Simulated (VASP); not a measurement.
Input:

```
Re
1.0
    1.37464    -2.38094     0.00000
    1.37464     2.38094     0.00000
    0.00000     0.00000     4.44801
Re
2
Direct
  0.33333   0.66667   0.25000
  0.66667   0.33333   0.75000
```

Method: PBEsol GGA, VASP's PBE PAW potentials (set 64) (plane waves; VASP). Run with 480 eV cut-off, 18×18×10 Γ-centred mesh, first-order Methfessel-Paxton smearing of 0.10 eV, potentials Re.

Each row applies one change to this cell, which was relaxed at other settings and keeps the small stress of the first row; at a fixed cut-off the stress holds a Pulay part, so it need not integrate to ΔE exactly. Stress is in GPa, positive when the cell is compressed.

| change | ΔE (meV/atom) | σxx | σyy | σzz | largest shear component, with its sign (GPa) | largest force (eV/Å) |
|---|---|---|---|---|---|---|
| none | 0.0 | 0.10 | 0.10 | -0.50 | 0.00 | 0.000 |
| uniaxial strain of +0.5 % along x with the ions relaxed | 0.7 | -3.17 | -1.31 | -1.72 | 0.00 | 0.000 |
| uniaxial strain of -0.5 % along x with the ions relaxed | 0.8 | 3.55 | 1.53 | 0.72 | 0.00 | 0.000 |
| uniaxial strain of +1.0 % along x with the ions relaxed | 2.8 | -6.25 | -2.74 | -2.95 | 0.00 | 0.000 |
| uniaxial strain of -1.0 % along x with the ions relaxed | [?] | [?] | [?] | [?] | [?] | [?] |
| uniaxial strain of +1.5 % along x with the ions relaxed | 6.3 | -9.16 | -4.16 | -4.15 | 0.00 | 0.004 |
| uniaxial strain of -1.5 % along x with the ions relaxed | 7.5 | 10.84 | 4.61 | 3.22 | 0.00 | 0.000 |
| uniaxial strain of +2.0 % along x with the ions relaxed | 11.1 | -11.86 | -5.58 | -5.38 | 0.00 | 0.000 |
| uniaxial strain of -2.0 % along x with the ions relaxed | 13.3 | 14.69 | 6.24 | 4.51 | 0.00 | 0.005 |
| uniaxial strain of +2.5 % along x with the ions relaxed | [?] | [?] | [?] | [?] | [?] | [?] |
| uniaxial strain of -2.5 % along x with the ions relaxed | 20.9 | 18.80 | 7.84 | 5.81 | 0.00 | 0.001 |
| uniaxial strain of +3.0 % along x with the ions relaxed | 24.1 | -16.84 | -8.27 | -7.81 | 0.00 | 0.003 |
| uniaxial strain of -3.0 % along x with the ions relaxed | 30.5 | 23.15 | 9.46 | 7.09 | 0.00 | 0.001 |

**Question.** Fill in the missing entries.

**Answer.** 
- uniaxial strain of -1.0 % along x with the ions relaxed, ΔE (meV/atom): 3.3
- uniaxial strain of -1.0 % along x with the ions relaxed, σxx: 7.13
- uniaxial strain of -1.0 % along x with the ions relaxed, σyy: 3.02
- uniaxial strain of -1.0 % along x with the ions relaxed, σzz: 1.95
- uniaxial strain of -1.0 % along x with the ions relaxed, largest shear component, with its sign (GPa): 0.00
- uniaxial strain of -1.0 % along x with the ions relaxed, largest force (eV/Å): 0.000
- uniaxial strain of +2.5 % along x with the ions relaxed, ΔE (meV/atom): 17.0
- uniaxial strain of +2.5 % along x with the ions relaxed, σxx: -14.42
- uniaxial strain of +2.5 % along x with the ions relaxed, σyy: -6.94
- uniaxial strain of +2.5 % along x with the ions relaxed, σzz: -6.61
- uniaxial strain of +2.5 % along x with the ions relaxed, largest shear component, with its sign (GPa): 0.00
- uniaxial strain of +2.5 % along x with the ions relaxed, largest force (eV/Å): 0.000

Failed runs are left out, and for metals the shear rows, which the mesh's noise covers.

The compound is Re in the hcp structure.
